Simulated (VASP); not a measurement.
# Mn in VASP: notebook

The runs below take Mn through single point, with PBE.

Everything below comes from runs of VASP 6.6.1. Logs are shortened: lines on timing, memory, paths and dates and some standing lists are left out, and cuts for length are marked.

**1. Starting point**

The cell holds a slab with vacuum, 1 atom: a = 2.588 Å, b = 2.588 Å, c = 14.000 Å, α = 90.00°, β = 90.00°, γ = 120.00°.

The cell was built by a generator and needn't be a form met in nature.

**2. Single point, PBE**

INCAR

```
SYSTEM = Mn
  ALGO = Normal
  EDIFF = 1E-7
  ENCUT = 520
  GGA = PE
  ISIF = 2
  ISMEAR = -1
  LASPH = .TRUE.
  LCHARG = .TRUE.
  LELF = .TRUE.
  LREAL = .FALSE.
  LVHAR = .TRUE.
  LWAVE = .FALSE.
  NBANDS = 12
  NELM = 80
  PREC = Accurate
  SIGMA = 0.05
```

KPOINTS

```
k-points
0
G
  27 27 1
  0 0 0
```

POSCAR

```
Mn
1.0
    2.5876542200      0.0000000000      0.0000000000
   -1.2938271100      2.2409739700      0.0000000000
    0.0000000000      0.0000000000     14.0000000000
Mn
1
Direct
    0.0000000000      0.0000000000      0.5000000000
```

Potentials or basis: VASP PAW PBE potentials, release 64 (Mn_pv).

Run with:

```bash
$ cat potpaw_PBE.64/Mn_pv/POTCAR > POTCAR
$ mpirun -np 1 vasp_std > vasp.out
```

OUTCAR:

```text
SYSTEM = Mn
   EDIFF = 1E-7
   ENCUT = 520
   GGA = PE
   ISIF = 2
   ISMEAR = -1
   LASPH = .TRUE.
   LREAL = .FALSE.
   NELM = 80
   PREC = Accurate

 ion  position               nearest neighbor table
   1  0.000  0.000  0.500-

  LATTYP: Found a hexagonal cell.
 ALAT       =     2.5876542200
 C/A-ratio  =     5.4103055547

  Lattice vectors:

 A1 = (   2.5876542200,   0.0000000000,   0.0000000000)
 A2 = (  -1.2938271100,   2.2409739700,   0.0000000000)
 A3 = (   0.0000000000,   0.0000000000,  14.0000000000)

Analysis of symmetry for initial positions (statically):
=====================================================================
 Subroutine PRICEL returns:
 Original cell was already a primitive cell.

 Routine SETGRP: Setting up the symmetry group for a
 hexagonal supercell.

 Subroutine GETGRP returns: Found 24 space group operations
 (whereof 24 operations were pure point group operations)
 out of a pool of 24 trial point group operations.

The static configuration has the point symmetry D_6h.

Analysis of symmetry for dynamics (positions and initial velocities):
=====================================================================
 Subroutine PRICEL returns:
 Original cell was already a primitive cell.

 Routine SETGRP: Setting up the symmetry group for a
 hexagonal supercell.

 Subroutine GETGRP returns: Found 24 space group operations
 (whereof 24 operations were pure point group operations)
 out of a pool of 24 trial point group operations.

The dynamic configuration has the point symmetry D_6h.

 Subroutine INISYM returns: Found 24 space group operations
 (whereof 24 operations are pure point group operations),
 and found     1 'primitive' translations

----------------------------------------------------------------------------------------

                                     Primitive cell

  volume of cell :      81.1841

  direct lattice vectors                    reciprocal lattice vectors
     2.587654220  0.000000000  0.000000000     0.386450397  0.223117273  0.000000000
    -1.293827110  2.240973970  0.000000000     0.000000000  0.446234545  0.000000000
     0.000000000  0.000000000 14.000000000     0.000000000  0.000000000  0.071428571

  length of vectors
     2.587654220  2.587653942 14.000000000     0.446234497  0.446234545  0.071428571

  position of ions in fractional coordinates (direct lattice)
[... 73 lines left out ...]
   LSORBIT =      F    spin-orbit coupling
   LASPH  =      T    aspherical Exc in radial PAW
   ENCUT  =  520.0 eV  38.22 Ry    6.18 a.u.   4.81  4.81 26.03*2*pi/ulx,y,z
   NELM   =     80;   NELMIN=  2; NELMDL= -5     # of ELM steps
   EDIFF  = 0.1E-06   stopping-criterion for ELM
   LREAL  =      F    real-space projection
   EDIFFG = 0.1E-05   stopping-criterion for IOM
   NSW    =      0    number of steps for IOM
   IBRION =     -1    ionic relax: 0-MD 1-quasi-New 2-CG
   NFREE  =      0    steps in history (QN), initial steepest desc. (CG)
   ISIF   =      2    stress and relaxation
   ISYM   =      2    0-nonsym 1-usesym 2-fastsym
   POTIM  = 0.5000    time-step for ionic-motion
   TEBEG  =    0.0;   TEEND  =   0.0 temperature during run
   PSTRESS=    0.0 pullay stress
   NELECT =      13.0000    total number of electrons
   NUPDOWN=      -1.0000    fix difference up-down
   EMIN   =  10.00;   EMAX   =-10.00  energy-range for DOS
   EFERMI =   0.00;   METHOD = LEGACY
   ISMEAR =    -1;   SIGMA  =   0.05  broadening in eV -4-tet -1-fermi 0-gaus
   EFERMI_NEDOS =   21; number of points for ismear=-14 and -15
   IALGO  =     38    algorithm
   IMIX   =      4    mixing-type and parameters
     AMIX     =   0.40;   BMIX     =  1.00
     AMIX_MAG =   1.60;   BMIX_MAG =  1.00
  volume/ion in A,a.u.               =      81.18       547.86
  Fermi-wavevector in a.u.,A,eV,Ry     =   0.888994  1.679955 10.752829  0.790311
  Thomas-Fermi vector in A             =   2.010497
   LORBIT       =      0    0 simple, 1 ext, 2 COOP (PROOUT), +10 PAW based schemes
   GGA     = PE    functional components
[... 5 lines left out ...]
 non-spin polarized calculation
  energy-cutoff  :      520.00
  volume of cell :       81.18
 maximum number of plane-waves:      2213
 NGX is ok and might be reduce to    20
   NGX =  9   NGY =  9   NGZ = 53

 number of electron      12.9999997 magnetization

 Free energy of the ion-electron system (eV)
  ---------------------------------------------------
  ext. energy  EPLUGINS =         0.00000000
  ---------------------------------------------------
  free energy    TOTEN  =        -6.33141135 eV

  energy without entropy =       -6.29704055  energy(sigma->0) =       -6.31422595

 E-fermi :  -2.9344     XC(G=0):  -3.4197

 val. band max:       -2.9391217806   @ k =   0.0741   0.0370   0.0000
 cond. band min:      -2.9205456837   @ k =   0.2963   0.1111   0.0000
 fundamental gap:      0.0185760969
 Fermi energy:        -2.9343547275

 k-point     1 :       0.0000    0.0000    0.0000
  band No.  band energies     occupation
      1     -50.8878      2.00000
      2     -50.4729      2.00000
      3     -50.4729      2.00000
      4      -7.7360      2.00000
      5      -4.0447      2.00000
      6      -3.3674      1.99965
      7      -3.3674      1.99965
      8      -2.2085      0.00000
      9      -2.1454      0.00000
     10      -2.1454      0.00000
     11       1.7445      0.00000
     12       2.7117      0.00000
[... 331 lines left out ...]
 k-point    24 :       0.3704    0.0370    0.0000
  band No.  band energies     occupation
      1     -50.8429      2.00000
      2     -50.7997      2.00000
      3     -50.5540      2.00000
      4      -5.4376      2.00000
      5      -4.3821      2.00000
      6      -2.9152      0.81112
      7      -2.5142      0.00045
      8      -2.1577      0.00000
      9      -1.2833      0.00000
     10       3.3266      0.00000
     11       5.8541      0.00000
     12       6.8219      0.00000

 [... further k-points ...]
[... 5 lines left out ...]
  --------------------------------------------------------------------------------------
  -------------------------------------------------------------------------------------
  Total       -4.4540653     -4.4540640     -0.0038779      0.0000000     -0.0000000      0.0000000
  in kB      -87.9014566    -87.9014314     -0.0765311      0.0000000     -0.0000000      0.0000000
  external PRESSURE =     -58.6264730 kB  Pullay stress =       0.0000000 kB

 VOLUME and BASIS-vectors are now :
 -----------------------------------------------------------------------------
  energy-cutoff  :      520.00
  volume of cell :       81.18
      direct lattice vectors                 reciprocal lattice vectors
     2.587654220  0.000000000  0.000000000     0.386450397  0.223117273  0.000000000
    -1.293827110  2.240973970  0.000000000     0.000000000  0.446234545  0.000000000
     0.000000000  0.000000000 14.000000000     0.000000000  0.000000000  0.071428571

 POSITION                                       TOTAL-FORCE (eV/Angst)
 -----------------------------------------------------------------------------------
      0.00000      0.00000      7.00000         0.000000      0.000000      0.000000
 -----------------------------------------------------------------------------------
    total drift:                               -0.000000      0.000000      0.000000

  FREE ENERGIE OF THE ION-ELECTRON SYSTEM (eV)
  ---------------------------------------------------
  free  energy   TOTEN  =        -6.3314113514 eV

  energy  without entropy=       -6.2970405497  energy(sigma->0) =       -6.31422595
```

It took 47 s on 1 thread of Intel Xeon 6975P-C (Granite Rapids), shared host; peak memory 0.22 GiB.

What came out:

| Item | Value |
| --- | --- |
| Free energy | -6.3314 eV |
| Band gap on the k mesh | none (metal or under the smearing width) |

Levels at points of the mesh, in eV from the Fermi level:
| k point | band 3 | band 4 | band 5 | band 6 | band 7 | band 8 | band 9 | band 10 | band 11 | band 12 |
| --- | --- | --- | --- | --- | --- | --- | --- | --- | --- | --- |
| (0.00, 0.00, 0.00) | -47.54 | -4.80 | -1.11 | -0.43 | -0.43 | 0.73 | 0.79 | 0.79 | 4.68 | 5.65 |

Caveat: the run has no spin polarisation.

**3. Single point, PBE, collinear spin, typed start**

This run uses another cell than the first one, of 61.42 Å³/atom, 0.757 times its volume.

INCAR

```
SYSTEM = Mn
PREC = Accurate
ENCUT = 520
EDIFF = 1E-6
ISMEAR = -1
SIGMA = 0.05
LREAL = .False.
LASPH = .True.
NELM = 150
ALGO = Normal
ISIF = 2
LWAVE = .False.
LCHARG = .True.
ISPIN = 2
MAGMOM = 1.05
LORBIT = 11
LMAXMIX = 4
GGA = PE
LELF = .True.
LVHAR = .True.
NBANDS = 16
```

KPOINTS

```
regular mesh
0
Gamma
  27 27 1
  0 0 0
```

POSCAR

```
Mn
1.0
    2.2506965700      0.0000000000      0.0000000000
   -1.1253482800      1.9491601200      0.0000000000
    0.0000000000      0.0000000000     14.0000000000
Mn
1
Direct
    0.0000000000      0.0000000000      0.5000000000
```

Potentials or basis: VASP PAW PBE potentials, release 64 (Mn_pv).

Run with:

```bash
$ cat potpaw_PBE.64/Mn_pv/POTCAR > POTCAR
$ mpirun -np 1 vasp_std > vasp.out
```

Wall time 2.1 min (1 thread of Intel Xeon 6975P-C (Granite Rapids), shared host); peak memory 0.27 GiB.

The run converged. Its results:

* Free energy: -6.9721 eV
* Band gap on the k mesh: none (metal or under the smearing width)
* Net moment: 1.23 μB per cell
* Site moments: Mn +1.09 μB
* Valence electrons inside the program's atomic spheres: Mn 12.04

Levels at points of the mesh, in eV from the Fermi level:
Spin up:
| k point | band 4 | band 5 | band 6 | band 7 | band 8 | band 9 | band 10 | band 11 |
| --- | --- | --- | --- | --- | --- | --- | --- | --- |
| (0.00, 0.00, 0.00) | -6.08 | -2.68 | -1.25 | -1.25 | -0.07 | 1.26 | 1.26 | 4.94 |
Spin down:
```
           k point  band 4  band 5  band 6  band 7  band 8  band 9
(0.00, 0.00, 0.00)   -5.57   -1.12   -0.41   -0.41    0.46    2.06
```

**4. Single point, PBE, collinear spin, typed start**

INCAR

```
SYSTEM = Mn
  PREC = Accurate
  ENCUT = 520
  EDIFF = 1E-6
  ISMEAR = -1
  SIGMA = 0.05
  LREAL = .False.
  LASPH = .True.
  NELM = 150
  ALGO = Normal
  ISIF = 2
  LWAVE = .False.
  LCHARG = .False.
  ISPIN = 2
  MAGMOM = 3.5
  LORBIT = 11
  LMAXMIX = 4
  GGA = PE
  NBANDS = 16
```

KPOINTS is that of step 3.

POSCAR

```
Mn
1.0
    2.5876542200      0.0000000000      0.0000000000
   -1.2938271100      2.2409739700      0.0000000000
    0.0000000000      0.0000000000     14.0000000000
Mn
1
Direct
    0.0000000000      0.0000000000      0.5000000000
```

Run with:

```bash
$ cat potpaw_PBE.64/Mn_pv/POTCAR > POTCAR
$ mpirun -np 1 vasp_std > vasp.out
```

Run time: 2.5 min. Hardware: 1 thread of Intel Xeon 6975P-C (Granite Rapids), shared host; peak memory 0.32 GiB.

It converged, with:

| Item | Value |
| --- | --- |
| Free energy | -7.1192 eV |
| Band gap on the k mesh | none (metal or under the smearing width) |
| Net moment | 3.87 μB per cell |
| Site moments | Mn +3.48 μB |
| Valence electrons inside the program's atomic spheres | Mn 11.59 |

Levels at points of the mesh, in eV from the Fermi level:
Spin up:
```csv
k point,band 4,band 5,band 6,band 7,band 8,band 9,band 10,band 11,band 12,band 13
"(0.00, 0.00, 0.00)",-6.10,-2.75,-1.98,-1.98,-0.80,-0.80,-0.61,3.39,4.34,5.07
```
Spin down:
```csv
k point,band 1,band 2,band 3,band 4,band 5,band 6,band 7,band 8,band 9
"(0.00, 0.00, 0.00)",-45.61,-45.60,-45.60,-4.83,0.24,0.42,1.00,1.00,2.70
```

**5. Overview**

| spin | cell | gap on the mesh (eV) | moment (μB) |
| --- | --- | --- | --- |
| off | P6/mmm, 81.18 Å³/atom | none | - |
| collinear, typed start | P6/mmm, 61.42 Å³/atom | none | 1.23 |
| collinear, typed start | P6/mmm, 81.18 Å³/atom | none | 3.87 |

Alike in all rows: task single point; level PBE; potentials or basis VASP PAW PBE potentials, release 64 (Mn_pv); k mesh 27 × 27 × 1; cutoff (eV) 520; smearing fermi-dirac 0.05 eV.

Every run on the cell as given and a fine mesh finds a metal.

Total energies depend on the potentials used, so only differences within one code and one set of settings carry meaning.
